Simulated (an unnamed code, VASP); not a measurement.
# PbS: VASP beside the unnamed code

One calculation is typed for both programs; each brings its own data sets. How far apart do they land? The cell is taken from a series of runs on this material, whose earlier steps may have relaxed, scaled, displaced or heated it; both programs get it as it stands.

Method: plane waves, with VASP 6.6.1 beside it; HSE06, in the unnamed code.

### 1. Set-up

It takes space group Fm-3m (No. 225, cubic). The conventional cell has a = 5.981 Å, b = 5.981 Å, c = 5.981 Å, α = 90.00°, β = 90.00°, γ = 90.00°. Nearest to Pb lie 6 S at 2.99 Å. Nearest to S lie 6 Pb at 2.99 Å. Farther neighbours and most contacts between anions are not listed.

Coordinates:

```xyz
2
Lattice="0.0000 2.9903 2.9903 2.9903 0.0000 2.9903 2.9903 2.9903 0.0000" Properties=species:S:1:pos:R:3 pbc="T T T"
Pb    0.0000    0.0000    0.0000
S     2.9903    2.9903    2.9903
```

### 2. VASP: single point, HSE06

A single point takes one fixed geometry, so differences don't come from the geometry; what else differs is listed under the comparison.

Lines of VASP's logs that name or quote its potential files are left out.

The run reads the wave functions of an earlier VASP run, which isn't shown here.

Contents of INCAR:

```
SYSTEM = PbS
PREC = Accurate
ENCUT = 400
EDIFF = 1E-06
NELM = 100
ISMEAR = -1
SIGMA = 0.02
LREAL = .FALSE.
ALGO = Normal
LHFCALC = .TRUE.
AEXX = 0.25
GGA = PE
HFSCREEN = 0.208
LASPH = .TRUE.
NBANDS = 16
PRECFOCK = Fast
LORBIT = 11
LWAVE = .FALSE.
LCHARG = .FALSE.
KPAR = 8
ISIF = 2
```

Contents of POSCAR:

```
PbS
1.0
    0.0000000000      2.9902541117      2.9902541117
    2.9902541117      0.0000000000      2.9902541117
    2.9902541117      2.9902541117      0.0000000000
Pb S
1 1
Direct
    0.0000000000      0.0000000000      0.0000000000
    0.5000000000      0.5000000000      0.5000000000
```

Contents of KPOINTS:

```
Automatic mesh
0
Gamma
6 6 6
0 0 0
```

The projector-augmented-wave data sets are Pb_d and S (PBE family, release 64).

Command:

```
$ mpirun -np 8 vasp_std
```

Numbers of over 12 decimals in the logs are rounded to 6 here.

What it wrote:

```text
[banner, memory and clock lines left out]
running    8 mpi-ranks, on    1 nodes
 distrk:  each k-point on    1 cores,    8 groups
 distr:  one band on    1 cores,    1 groups

 POSCAR found type information on POSCAR PbS
 POSCAR found :  2 types and       2 ions
|                                                                             |
|           W    W    AA    RRRRR   N    N  II  N    N   GGGG   !!!           |
|           W    W   A  A   R    R  NN   N  II  NN   N  G    G  !!!           |
|           W    W  A    A  R    R  N N  N  II  N N  N  G       !!!           |
|           W WW W  AAAAAA  RRRRR   N  N N  II  N  N N  G  GGG   !            |
|           WW  WW  A    A  R   R   N   NN  II  N   NN  G    G                |
|           W    W  A    A  R    R  N    N  II  N    N   GGGG   !!!           |
|                                                                             |
|     For optimal performance we recommend to set                             |
|       NCORE = 2 up to number-of-cores-per-socket                            |
|     NCORE specifies how many cores store one orbital (NPAR=cpu/NCORE).      |
|     This setting can greatly improve the performance of VASP for DFT.       |
|     The default, NCORE=1 might be grossly inefficient on modern             |
|     multi-core architectures or massively parallel machines. Do your        |
|     Unfortunately you need to use the default for GW and RPA                |
|     calculations (for HF NCORE is supported but not extensively tested      |
|     yet).                                                                   |
|                                                                             |

 LDA part: xc-table for (Slater+PW92), standard interpolation
 found WAVECAR, reading the header
 POSCAR, INCAR and KPOINTS ok, starting setup
 FFT: planning ... GRIDC
 FFT: planning ... GRID_SOFT
 FFT: planning ... GRID
 reading WAVECAR
 the WAVECAR file was read successfully
 initial charge from wavefunction
 entering main loop
       N       E                     dE             d eps       ncg     rms          rms(c)
DAV:   1    -0.104040133116E+02   -0.10404E+02   -0.40551E-01   624   0.742E+00    0.934E-01
DAV:   2    -0.104080593367E+02   -0.40460E-02   -0.27321E-02   608   0.104E+00    0.545E-01
DAV:   3    -0.104070682005E+02    0.99114E-03   -0.23308E-03   776   0.514E-01    0.337E-01
DAV:   4    -0.104069070318E+02    0.16117E-03   -0.44711E-04   720   0.224E-01    0.193E-01
DAV:   5    -0.104068575098E+02    0.49522E-04   -0.52225E-05   736   0.944E-02    0.102E-01
DAV:   6    -0.104068373146E+02    0.20195E-04   -0.14905E-05   672   0.439E-02    0.480E-02
DAV:   7    -0.104068318454E+02    0.54692E-05   -0.53248E-06   672   0.205E-02    0.221E-02
DAV:   8    -0.104068305193E+02    0.13261E-05   -0.13674E-06   544   0.105E-02    0.118E-02
DAV:   9    -0.104068303916E+02    0.12774E-06   -0.56087E-07   464   0.667E-03
   1 F= -.10406830E+02 E0= -.10406830E+02  d E =-.186025E-10
```

Parts of OUTCAR (step 2):

```text
ion  position               nearest neighbor table
   1  0.000  0.000  0.000-   2 2.99   2 2.99   2 2.99   2 2.99   2 2.99   2 2.99
   2  0.500  0.500  0.500-   1 2.99   1 2.99   1 2.99   1 2.99   1 2.99   1 2.99

  LATTYP: Found a face centered cubic cell.
 ALAT       =     5.9805082234

 Subroutine GETGRP returns: Found 48 space group operations
 (whereof 48 operations were pure point group operations)

The static configuration has the point symmetry O_h .

 Found     16 irreducible k-points:

   k-points           NKPTS =     16   k-points in BZ     NKDIM =    216   number of bands    NBANDS=     16

   dimension x,y,z NGX =    28 NGY =   28 NGZ =   28
   dimension x,y,z NGXF=    56 NGYF=   56 NGZF=   56

   ENCUT  =  400.0 eV  29.40 Ry    5.42 a.u.   6.90  6.90  6.90*2*pi/ulx,y,z

   NELECT =      20.0000    total number of electrons

 k-points in reciprocal lattice and weights: Automatic mesh
   0.00000000  0.00000000  0.00000000       0.005
   0.16666667  0.00000000  0.00000000       0.037
   0.33333333  0.00000000  0.00000000       0.037
   0.50000000  0.00000000  0.00000000       0.019
   0.16666667  0.16666667  0.00000000       0.028
   0.33333333  0.16666667  0.00000000       0.111
   0.50000000  0.16666667  0.00000000       0.111
  -0.33333333  0.16666667  0.00000000       0.111
  -0.16666667  0.16666667  0.00000000       0.056
[...]
-0.33333333  0.33333333  0.16666667       0.111
  -0.33333333  0.50000000  0.16666667       0.056

  exchange ACFDT corr.  =         0.00000000  see jH, gK, PRB 81, 115126

 average (electrostatic) potential at core
       1 -86.1022       2 -82.0069

 E-fermi :   5.6690

 k-point     1 :       0.0000    0.0000    0.0000
  band No.  band energies     occupation
    ...
      6      -9.6969      2.00000
      7      -1.2451      2.00000
      8       2.7951      2.00000
      9       2.7951      2.00000
     10       2.7951      2.00000
     11      11.1815      0.00000
     12      11.1815      0.00000
     13      11.1815      0.00000
     14      12.6997      0.00000
     15      12.6997      0.00000
    ...

 k-point     2 :       0.1667    0.0000    0.0000
  band No.  band energies     occupation
    ...
      6      -9.4561      2.00000
      7      -2.0861      2.00000
      8       2.8710      2.00000
      9       2.8710      2.00000
     10       3.4382      2.00000
     11       9.2620      0.00000
     12       9.9077      0.00000
     13       9.9077      0.00000
     14      12.6157      0.00000
     15      13.3380      0.00000
    ...

 k-point     3 :       0.3333    0.0000    0.0000
  band No.  band energies     occupation
    ...
      6      -8.8545      2.00000
      7      -3.5439      2.00000
      8       3.0613      2.00000
      9       3.0613      2.00000
     10       4.4671      2.00000
     11       7.1792      0.00000
     12       8.3681      0.00000
     13       8.3681      0.00000
     14      13.3262      0.00000
     15      14.8294      0.00000
    ...

  Total       -0.1437247     -0.1437247     -0.1437247     -0.0000000      0.0000000      0.0000000
  in kB       -4.3061360     -4.3061360     -4.3061360     -0.0000000      0.0000000      0.0000000
  external PRESSURE =      -4.3061360 kB  Pullay stress =       0.0000000 kB

  energy-cutoff  :      400.00
  volume of cell :       53.48
      direct lattice vectors                 reciprocal lattice vectors
     0.000000000  2.990254112  2.990254112    -0.167209870  0.167209870  0.167209870
     2.990254112  0.000000000  2.990254112     0.167209870 -0.167209870  0.167209870
     2.990254112  2.990254112  0.000000000     0.167209870  0.167209870 -0.167209870

 POSITION                                       TOTAL-FORCE (eV/Angst)
 -----------------------------------------------------------------------------------
      0.00000      0.00000      0.00000        -0.000000      0.000000     -0.000000
      2.99025      2.99025      2.99025         0.000000     -0.000000      0.000000
 -----------------------------------------------------------------------------------
    total drift:                                0.000001      0.000002      0.000001

  FREE ENERGIE OF THE ION-ELECTRON SYSTEM (eV)
  ---------------------------------------------------
  free  energy   TOTEN  =       -10.4068303916 eV

  energy  without entropy=      -10.4068303915  energy(sigma->0) =      -10.40683039

 total charge
# of ion       s       p       d       tot
------------------------------------------
    1        1.524   0.455   9.849  11.827
    2        1.341   2.355   0.000   3.695
--------------------------------------------------
tot          2.864   2.809   9.849  15.522

[... 3 further parts left out ...]
```

The run ends at a pressure of -0.43 GPa.

(Continued in part 2 of 2.)

[Lines on the potential files, build, host, timing and source positions are cut from VASP's logs without a mark.]

[Logs are printed without paths, hosts, clocks, repeated set-up lines and the standing remarks that a program may print on its own settings, such as how far it seeks lower states.]

[Hosts, paths, dates, database ids (printed as entryN), source tags and the programs' standing remarks are cut or masked in the printed files.]

[VASP runs that did not converge can be left out without a line of their own.]
